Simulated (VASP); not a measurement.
Method: PBE GGA, VASP's PBE PAW potentials (set 64) (plane waves; VASP).

VASP ran on this input.

**INCAR**
```
SYSTEM = Al32FO47
PREC = Normal
ENCUT = 400
EDIFF = 1E-5
NELM = 100
ALGO = Fast
LREAL = Auto
LASPH = .TRUE.
ISMEAR = 0
SIGMA = 0.05
GGA = PE
LWAVE = .TRUE.
LCHARG = .FALSE.
NELMIN = 4
ISYM = 0
ISPIN = 2
NUPDOWN = 1
LORBIT = 10
IBRION = 2
ISIF = 2
NSW = 60
EDIFFG = -0.03
```

File KPOINTS:
```
Automatic
0
gamma
 1 1 1
```

### POSCAR
```
Al32FO47
1
    4.8050300000     2.7741860000     8.7441660000
   -4.8050300000     2.7741860000     8.7441660000
    0.0000000000    -5.5483700000     8.7441660000
Al O F
32 47 1
Direct
  0.0739500000   0.0739500000   0.0739500000
  0.4310230000   0.4273920000   0.4218530000
  0.1760500000   0.1760500000   0.1760500000
  0.3239500000   0.3239500000   0.3239500000
  0.0739500000   0.0739500000   0.5739500000
  0.4260500000   0.4260500000   0.9260500000
  0.1760500000   0.1760500000   0.6760500000
  0.3248190000   0.3320860000   0.8203690000
  0.0739500000   0.5739500000   0.0739500000
  0.4260500000   0.9260500000   0.4260500000
  0.1760500000   0.6760500000   0.1760500000
  0.3239500000   0.8239500000   0.3239500000
  0.0739500000   0.5739500000   0.5739500000
  0.4260500000   0.9260500000   0.9260500000
  0.1760500000   0.6760500000   0.6760500000
  0.3239500000   0.8239500000   0.8239500000
  0.5739500000   0.0739500000   0.0739500000
  0.9260500000   0.4260500000   0.4260500000
  0.6760500000   0.1760500000   0.1760500000
  0.8239500000   0.3239500000   0.3239500000
  0.5748320000   0.0758100000   0.5766480000
  0.9260500000   0.4260500000   0.9260500000
  0.6778510000   0.1736050000   0.6818460000
  0.8239500000   0.3239500000   0.8239500000
  0.5739500000   0.5739500000   0.0739500000
  0.9260500000   0.9260500000   0.4260500000
  0.6760500000   0.6760500000   0.1760500000
  0.8239500000   0.8239500000   0.3239500000
  0.5739500000   0.5739500000   0.5739500000
  0.9260500000   0.9260500000   0.9260500000
  0.6760500000   0.6760500000   0.6760500000
  0.8239500000   0.8239500000   0.8239500000
  0.4719300000   0.2780700000   0.1250000000
  0.0280700000   0.2219300000   0.3750000000
  0.1250000000   0.4719300000   0.2780700000
  0.3750000000   0.0280700000   0.2219300000
  0.2780700000   0.1250000000   0.4719300000
  0.2219300000   0.3750000000   0.0280700000
  0.0280700000   0.2219300000   0.8750000000
  0.1272540000   0.4697110000   0.7824110000
  0.3749170000   0.0295080000   0.7151890000
  0.2833880000   0.1253680000   0.9714120000
  0.2251400000   0.3756600000   0.5215380000
  0.4719300000   0.7780700000   0.1250000000
  0.0280700000   0.7219300000   0.3750000000
  0.1250000000   0.9719300000   0.2780700000
  0.3750000000   0.5280700000   0.2219300000
  0.2837170000   0.6228730000   0.4652820000
  0.2219300000   0.8750000000   0.0280700000
  0.4719300000   0.7780700000   0.6250000000
  0.0280700000   0.7219300000   0.8750000000
  0.1250000000   0.9719300000   0.7780700000
  0.3743230000   0.5294500000   0.7230660000
  0.2780700000   0.6250000000   0.9719300000
  0.2219300000   0.8750000000   0.5280700000
  0.9719300000   0.2780700000   0.1250000000
  0.5287300000   0.2229850000   0.3745860000
  0.6262020000   0.4706920000   0.2793320000
  0.8750000000   0.0280700000   0.2219300000
  0.7782230000   0.1202020000   0.4769400000
  0.7219300000   0.3750000000   0.0280700000
  0.9719300000   0.2780700000   0.6250000000
  0.5324320000   0.2161400000   0.8719930000
  0.6250000000   0.4719300000   0.7780700000
  0.8750000000   0.0280700000   0.7219300000
  0.7780700000   0.1250000000   0.9719300000
  0.7177140000   0.3788670000   0.5247630000
  0.9719300000   0.7780700000   0.1250000000
  0.5280700000   0.7219300000   0.3750000000
  0.6250000000   0.9719300000   0.2780700000
  0.8750000000   0.5280700000   0.2219300000
  0.7780700000   0.6250000000   0.4719300000
  0.7219300000   0.8750000000   0.0280700000
  0.9719300000   0.7780700000   0.6250000000
  0.5280700000   0.7219300000   0.8750000000
  0.6250000000   0.9719300000   0.7780700000
  0.8750000000   0.5280700000   0.7219300000
  0.7780700000   0.6250000000   0.9719300000
  0.7219300000   0.8750000000   0.5280700000
  0.4678990000   0.2828470000   0.6195820000
```

POTCAR, in this order: Al O F (PBE.64 set). Program: vasp_gam. The INCAR's line for the spin-polarised start is left out here.

### Question
What will the output report for the number of irreducible k-points (NKPTS), largest plane-wave count, FFT grid (NGX, NGY, NGZ)?

### Answer

```
Item                                           Value
--------------------------------------  ------------
number of irreducible k-points (NKPTS)             1
largest plane-wave count                        6342
FFT grid (NGX, NGY, NGZ)                54 × 54 × 54
```

The cell is a neutral supercell of corundum (α-Al2O3, R-3c) with one O replaced by F.
